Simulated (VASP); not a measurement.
OSZICAR of a VASP run on NaCl (rock salt):

### OSZICAR
```
       N       E                     dE             d eps       ncg     rms          rms(c)
DAV:   1     0.968428288876E+02    0.96843E+02   -0.73842E+03   355   0.127E+03
DAV:   2     0.230387509426E+01   -0.94539E+02   -0.87986E+02   382   0.278E+02
DAV:   3    -0.676371816823E+01   -0.90676E+01   -0.90035E+01   418   0.881E+01
DAV:   4    -0.696598576486E+01   -0.20227E+00   -0.20211E+00   391   0.141E+01
DAV:   5    -0.697081465732E+01   -0.48289E-02   -0.48286E-02   477   0.222E+00    0.215E+00
DAV:   6    -0.677955569152E+01    0.19126E+00   -0.38635E-01   408   0.418E+00    0.162E+00
DAV:   7    -0.676787340074E+01    0.11682E-01   -0.91495E-02   424   0.205E+00    0.109E+00
DAV:   8    -0.677352130910E+01   -0.56479E-02   -0.95939E-03   355   0.105E+00    0.243E-01
DAV:   9    -0.677346941532E+01    0.51894E-04   -0.18980E-04   433   0.136E-01    0.130E-01
DAV:  10    -0.677361552421E+01   -0.14611E-03   -0.30240E-04   361   0.160E-01    0.477E-02
DAV:  11    -0.677360840313E+01    0.71211E-05   -0.18142E-05   415   0.439E-02    0.841E-03
DAV:  12    -0.677360884523E+01   -0.44211E-06   -0.13862E-06   376   0.133E-02
   1 F= -.67736088E+01 E0= -.67736088E+01  d E =-.359817E-16
```

**Question.** Which electronic solver shows in the log?

**Answer.** It is blocked Davidson (ALGO = Normal, or the opening steps of other solvers). The INCAR had ALGO = Normal.

**Question.** Can the final energy be trusted as converged?

**Answer.** The calculation finished and met its thresholds. It stopped with EDIFF = 1E-6, NELM = 100 (PBE GGA, plane waves, VASP's PBE PAW potentials (set 64)).

The compound is NaCl in the rock salt structure. The cell was held fixed at a cubic lattice constant of 5.631 Å. The pressure there is 0.84 GPa, so this isn't the relaxed PBE cell.
